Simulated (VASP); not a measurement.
# Ag10S in VASP: single point with RPBE

Aim: the single point of Ag10S with RPBE.

Program: VASP 6.6.1. These are calculated values, not measurements. Logs are shortened: lines on timing, memory, paths and dates and some standing lists are left out, and cuts for length are marked.

## (1) The cell of the first run

The cell holds a slab with vacuum, 11 atoms: a = 4.090 Å, b = 5.784 Å, c = 23.284 Å, α = 90.00°, β = 90.00°, γ = 90.00°.

## (2) Single point, RPBE

File INCAR:

```
ALGO = Normal
DIPOL = 0.5 0.5 0.505
EDIFF = 1E-6
ENCUT = 520
GGA = RP
IDIPOL = 3
ISIF = 2
ISMEAR = -1
KPAR = 4
LASPH = True
LCHARG = True
LDIPOL = True
LREAL = False
LVACPOTAV = True
LVHAR = True
LWAVE = False
NBANDS = 69
NELM = 80
PREC = Accurate
SIGMA = 0.05
```

File KPOINTS:

```
k-points
0
Gamma
  14 10 1
```

File POSCAR:

```
Ag10S
1.0
    4.0900000000      0.0000000000      0.0000000000
    0.0000000000      5.7841334701      0.0000000000
    0.0000000000      0.0000000000     23.2841334701
Ag S
10 1
Direct
    0.0000000000      0.0000000000      0.3650554577
    0.0000000000      0.5000000000      0.3650554577
    0.5000000000      0.2500000000      0.4271592662
    0.5000000000      0.7500000000      0.4271592662
    0.0000000000     -0.0043413199      0.4899995744
    0.0000000000      0.5043413199      0.4899995744
    0.5000000000      0.2500000000      0.5471019073
    0.5000000000      0.7500000000      0.5547690555
    0.0000000000     -0.0031383144      0.6161783811
    0.0000000000      0.5031383144      0.6161783811
    0.5000000000      0.2500000000      0.6541886394
```

Potentials or basis: VASP PAW PBE potentials, release 64 (Ag, S).

The run is started by

```sh
> cat potpaw_PBE.64/Ag/POTCAR potpaw_PBE.64/S/POTCAR > POTCAR
> mpirun -np 4 vasp_std > vasp.out
```

OUTCAR:

```text
EDIFF = 1E-6
   ENCUT = 520
   GGA = RP
   ISIF = 2
   ISMEAR = -1
   LASPH = True
   LREAL = False
   NELM = 80
   PREC = Accurate

 ion  position               nearest neighbor table
   1  0.000  0.000  0.365-   3 2.89   4 2.89   3 2.89   4 2.89   2 2.89   2 2.89   5 2.91
   2  0.000  0.500  0.365-   3 2.89   4 2.89   3 2.89   4 2.89   1 2.89   1 2.89   6 2.91
   3  0.500  0.250  0.427-   7 2.79   2 2.89   1 2.89   1 2.89   2 2.89   4 2.89   4 2.89   5 2.91
                             6 2.91   5 2.91   6 2.91
   4  0.500  0.750  0.427-   5 2.89   6 2.89   5 2.89   6 2.89   1 2.89   2 2.89   1 2.89   2 2.89
                             3 2.89   3 2.89   8 2.97
   5  0.000  0.996  0.490-   6 2.84   7 2.85   7 2.85   4 2.89   4 2.89   1 2.91   8 2.91   8 2.91
                             3 2.91   3 2.91   9 2.94   6 2.94
   6  0.000  0.504  0.490-   5 2.84   7 2.85   7 2.85   4 2.89   4 2.89   2 2.91   8 2.91   8 2.91
                             3 2.91   3 2.91  10 2.94   5 2.94
   7  0.500  0.250  0.547-  11 2.49   3 2.79   6 2.85   5 2.85   5 2.85   6 2.85   8 2.90   8 2.90
                             9 2.99  10 2.99   9 2.99  10 2.99
   8  0.500  0.750  0.555-   9 2.87  10 2.87   9 2.87  10 2.87   7 2.90   7 2.90   5 2.91   6 2.91
                             5 2.91   6 2.91   4 2.97
   9  0.000  0.997  0.616-  11 2.67  11 2.67  10 2.86   8 2.87   8 2.87  10 2.93   5 2.94   7 2.99
                             7 2.99
  10  0.000  0.503  0.616-  11 2.67  11 2.67   9 2.86   8 2.87   8 2.87   9 2.93   6 2.94   7 2.99
                             7 2.99
  11  0.500  0.250  0.654-   7 2.49   9 2.67  10 2.67   9 2.67  10 2.67

  LATTYP: Found a simple orthorhombic cell.
 ALAT       =     4.0900000000
 B/A-ratio  =     1.4142135624
 C/A-ratio  =     5.6929421687

  Lattice vectors:

 A1 = (   4.0900000000,   0.0000000000,   0.0000000000)
 A2 = (   0.0000000000,   5.7841334701,   0.0000000000)
 A3 = (   0.0000000000,   0.0000000000,  23.2841334701)

Analysis of symmetry for initial positions (statically):
=====================================================================
 Subroutine PRICEL returns:
 Original cell was already a primitive cell.

 Routine SETGRP: Setting up the symmetry group for a
 simple orthorhombic supercell.

 Subroutine GETGRP returns: Found  4 space group operations
 (whereof  2 operations were pure point group operations)
 out of a pool of  8 trial point group operations.

The static configuration has the point symmetry C_1h.
 The point group associated with its full space group is C_2v.

Analysis of symmetry for dynamics (positions and initial velocities):
=====================================================================
 Subroutine PRICEL returns:
[... 147 lines left out ...]
     AMIX     =   0.40;   BMIX     =  1.00
     AMIX_MAG =   1.60;   BMIX_MAG =  1.00
  volume/ion in A,a.u.               =      50.08       337.93
  Fermi-wavevector in a.u.,A,eV,Ry     =   0.973988  1.840570 12.907202  0.948653
  Thomas-Fermi vector in A             =   2.104412
   LORBIT       =      0    0 simple, 1 ext, 2 COOP (PROOUT), +10 PAW based schemes
   GGA     = RP    functional components
   LHFCALC =     F    Hartree Fock is set to
   AEXX    =    0.0000 exact exchange contribution
   IVDW    =     0    specifies the selected vdW correction
   LEPSILON=     F    determine dielectric tensor
   LRPA    =     F    only Hartree local field effects (RPA)
 non-spin polarized calculation
  energy-cutoff  :      520.00
  volume of cell :      550.84
 maximum number of plane-waves:     14879
   NGX = 15   NGY = 21   NGZ = 87

 dipolmoment           0.000000      0.000000     -0.287530 electrons x Angstroem

 number of electron     115.9999991 magnetization

 dipolmoment           0.000000      0.000000      0.158946 electrons x Angstroem

 Free energy of the ion-electron system (eV)
  ---------------------------------------------------
  ext. energy  EPLUGINS =         0.00000000
  ---------------------------------------------------
  free energy    TOTEN  =       -24.26102105 eV

  energy without entropy =      -24.24088452  energy(sigma->0) =      -24.25095278

 E-fermi :  -0.1569     XC(G=0):  -4.8286

 val. band max:       -0.1662032069   @ k =   0.4286   0.4000   0.0000
 cond. band min:      -0.1396687895   @ k =   0.2857   0.0000   0.0000
 fundamental gap:      0.0265344174
 Fermi energy:        -0.1569096030

 k-point     1 :       0.0000    0.0000    0.0000
  band No.  band energies     occupation
      1     -12.5836      2.00000
      2      -7.1459      2.00000
      3      -6.3162      2.00000
      4      -6.2784      2.00000
      5      -6.2353      2.00000
      6      -6.2071      2.00000
[... 1717 lines left out ...]
     68       4.9336      0.00000
     69       5.0498      0.00000

 [... further k-points ...]

------------------------ aborting loop because EDIFF is reached ----------------------------------------

  FORCE on cell =-STRESS in cart. coord.  units (eV):
  Direction    XX          YY          ZZ          XY          YZ          ZX
  --------------------------------------------------------------------------------------
  -------------------------------------------------------------------------------------
  Total        4.9029565      5.7738356      5.5099080      0.0000000      0.0000000      0.0000000
  in kB       14.2608998     16.7939672     16.0262989      0.0000000      0.0000000      0.0000000
  external PRESSURE =      15.6937220 kB  Pullay stress =       0.0000000 kB

 VOLUME and BASIS-vectors are now :
 -----------------------------------------------------------------------------
  energy-cutoff  :      520.00
  volume of cell :      550.84
      direct lattice vectors                 reciprocal lattice vectors
     4.090000000  0.000000000  0.000000000     0.244498778  0.000000000  0.000000000
     0.000000000  5.784133470  0.000000000     0.000000000  0.172886744  0.000000000
     0.000000000  0.000000000 23.284133470     0.000000000  0.000000000  0.042947701

 POSITION                                       TOTAL-FORCE (eV/Angst)
 -----------------------------------------------------------------------------------
      0.00000      0.00000      8.50000         0.000000      0.072147     -0.189353
      0.00000      2.89207      8.50000         0.000000     -0.072147     -0.189353
      2.04500      1.44603      9.94603         0.000000     -0.000000     -0.382295
      2.04500      4.33810      9.94603         0.000000     -0.000000     -0.347942
      0.00000      5.75902     11.40922         0.000000     -0.009556     -0.034812
      0.00000      2.91718     11.40922         0.000000      0.009556     -0.034812
      2.04500      1.44603     12.73879         0.000000     -0.000000      0.113180
      2.04500      4.33810     12.91732         0.000000     -0.000000      0.112949
      0.00000      5.76598     14.34718         0.000000     -0.025059      0.298033
      0.00000      2.91022     14.34718         0.000000      0.025059      0.298033
      2.04500      1.44603     15.23222         0.000000     -0.000000      0.356372
 -----------------------------------------------------------------------------------
    total drift:                                0.000000      0.000000      0.000187

  FREE ENERGIE OF THE ION-ELECTRON SYSTEM (eV)
  ---------------------------------------------------
  free  energy   TOTEN  =       -24.2610210521 eV

  energy  without entropy=      -24.2408845178  energy(sigma->0) =      -24.25095278

 vacuum level on the upper side and lower side of the slab         5.023         3.807
```

OSZICAR:

```text
N       E                     dE             d eps       ncg     rms          rms(c)
DAV:   1     0.746152817903E+03    0.74615E+03   -0.51562E+04  6632   0.142E+03
DAV:   2     0.125627980197E+02   -0.73359E+03   -0.69813E+03  7491   0.301E+02
DAV:   3    -0.256795237946E+02   -0.38242E+02   -0.37240E+02  7373   0.622E+01
[... 18 lines left out ...]
DAV:  22    -0.242610078964E+02   -0.13308E-04   -0.78556E-07  4417   0.222E-03    0.149E-03
DAV:  23    -0.242610126925E+02   -0.47961E-05   -0.30121E-07  4525   0.514E-03    0.990E-04
DAV:  24    -0.242610148966E+02   -0.22041E-05   -0.73614E-08  4461   0.185E-03    0.753E-04
DAV:  25    -0.242610202922E+02   -0.53956E-05   -0.26527E-07  4366   0.165E-03    0.258E-04
DAV:  26    -0.242610210521E+02   -0.75998E-06   -0.31393E-08  4560   0.686E-04
   1 F= -.24261021E+02 E0= -.24250953E+02  d E =-.201365E-01
```

stdout:

```text
POSCAR found type information on POSCAR AgS
 POSCAR found :  2 types and      11 ions
 scaLAPACK will be used
 -----------------------------------------------------------------------------
|                                                                             |
[... 23 lines left out ...]
|     field-free region was found. Please increase the size of  your cell     |
|     in the dimension of the dipole correction to obtain accurate            |
|     workfunction values.                                                    |
|                                                                             |
 -----------------------------------------------------------------------------
```

Wall time 33 min (4 MPI ranks of Intel Xeon Platinum 8259CL at 2.50GHz (Skylake/Cascade Lake), shared host); peak memory 1.4 GiB.

What came out:

- Free energy: -24.2610 eV
- Largest force: 0.382 eV/Å
- Band gap on the k mesh: zero (bands 58 and 59 overlap by 0.72 eV)

Forces on the atoms (eV/Å):
```
Ag   0.000  0.072 -0.189
Ag   0.000 -0.072 -0.189
Ag   0.000  0.000 -0.382
Ag   0.000  0.000 -0.348
Ag   0.000 -0.010 -0.035
Ag   0.000  0.010 -0.035
Ag   0.000  0.000  0.113
Ag   0.000  0.000  0.113
Ag   0.000 -0.025  0.298
Ag   0.000  0.025  0.298
S    0.000  0.000  0.356
```

Caveat: the PAW data sets were made with another functional, which shifts forces and pressure a little.

The gap in the log of VASP goes by the Fermi energy; the results here count the filled bands.